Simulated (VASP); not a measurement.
All values below come from PBEsol GGA, VASP's PBE PAW potentials (set 64) (plane waves; VASP).

VASP input:

### INCAR
```
SYSTEM = Mo3Si
PREC = Accurate; ENCUT = 500; LREAL = .FALSE.
LASPH = .TRUE.
EDIFF = 1E-6; NELM = 100; ALGO = Normal
LMAXMIX = 4
ISMEAR = 1; SIGMA = 0.1
GGA = PS
IBRION = 2; NSW = 40; ISIF = 3
EDIFFG = -0.02; PSTRESS = 300
LWAVE = .FALSE.; LCHARG = .FALSE.
```

File KPOINTS:
```
Automatic mesh
0
Gamma
7 7 7
0 0 0
```

**POSCAR**
```
Mo3Si
1.0
  4.7177926166   0.0000000000   0.0000000000
  0.0000000000   4.7177926166   0.0000000000
  0.0000000000   0.0000000000   4.7177926166
Si Mo
2 6
direct
  0.5000000000   0.5000000000   0.5000000000
  0.0000000000   0.0000000000   0.0000000000
  0.2500000000   0.0000000000   0.5000000000
  0.5000000000   0.2500000000   1.0000000000
  0.5000000000   0.7500000000   0.0000000000
  0.7500000000   1.0000000000   0.5000000000
  0.0000000000   0.5000000000   0.7500000000
  1.0000000000   0.5000000000   0.2500000000
```

POTCAR, in this order: Si Mo_sv (PBE.64 set). Program: vasp_std.

Task: Estimate the energy per atom (σ→0, without the PV term) and band gap (on the k-mesh).

Result: 
The energy per atom (σ→0) comes out as -1016.3 kJ/mol of atoms, the band gap (on the k-mesh) is none (metal, semimetal or under 0.01 eV) and the pressure comes out as 29.97 GPa, matching the target set by PSTRESS.

### OSZICAR
```
...
DAV:   7    -0.843218566226E+02    0.36414E+00   -0.10671E+00  2729   0.481E+00    0.443E+00
DAV:   8    -0.842711776746E+02    0.50679E-01   -0.11439E-01  2522   0.122E+00    0.478E-01
DAV:   9    -0.842702268211E+02    0.95085E-03   -0.57961E-03  2632   0.297E-01    0.257E-01
DAV:  10    -0.842701434375E+02    0.83384E-04   -0.53308E-04  2725   0.148E-01    0.108E-01
DAV:  11    -0.842701526172E+02   -0.91797E-05   -0.15349E-05  2664   0.211E-02    0.246E-02
DAV:  12    -0.842701498062E+02    0.28110E-05   -0.75847E-06  2525   0.157E-02    0.277E-03
DAV:  13    -0.842701496046E+02    0.20160E-06   -0.17285E-07  1568   0.195E-03
   1 F= -.64608171E+02 E0= -.64607803E+02  d E =-.646082E+02
```

The compound is Mo3Si in the A15 structure. It was relaxed first under an external pressure of 30 GPa. F and E0 in the last line of OSZICAR include the PV term, so they are enthalpies and lie above the energy in the DAV lines.
